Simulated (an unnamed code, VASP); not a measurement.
# One calculation of TePtS, two programs

```
CELL_PARAMETERS angstrom
3.76418 0.00000 0.00000
-1.88209 3.25988 0.00000
0.00000 0.00000 32.00000
ATOMIC_POSITIONS crystal
Pt 0.00000 0.00000 0.50271
S 0.33333 0.66667 0.54024
Te 0.66667 0.33333 0.45705
```

The cell was built by a generator and needn't be a form met in nature.

Alike in both runs: functional PBE; dispersion D3(BJ); k mesh 9 × 9 × 1; occupations gaussian, width 0.02 eV; no spin polarisation.

The unnamed code relaxed the structure, and its values are those at the end. VASP's run is a single point on that final structure, the one shown.

|  | VASP | unnamed code |
| --- | --- | --- |
| version | VASP 6.6.1 | unnamed code |
| potentials or method | VASP PAW PBE potentials, release 64 (Pt, S, Te) | scalar-relativistic, plane waves, PAW |
| plane-wave cutoff (eV) | 520 | 420 |
| valence electrons in the cell | 22 | 40 |

```tsv
	VASP	unnamed code	unnamed code less VASP
gap on the k mesh at the Fermi level (eV)	0.87	0.87	-0.005
least direct gap on the mesh (eV)	1.30	1.29	-0.002
rms of the force components (eV/Å)	0.016	0.001	-0.0145
```

The two sets of potentials don't hold the same shells in valence. The unnamed code warned: «xc_potential_rough_in_thin_density».

Caveats: spin-orbit coupling is left out, which moves the levels of the heavy elements. Expect the measured gap to be larger: semilocal functionals such as PBE lack the derivative discontinuity.
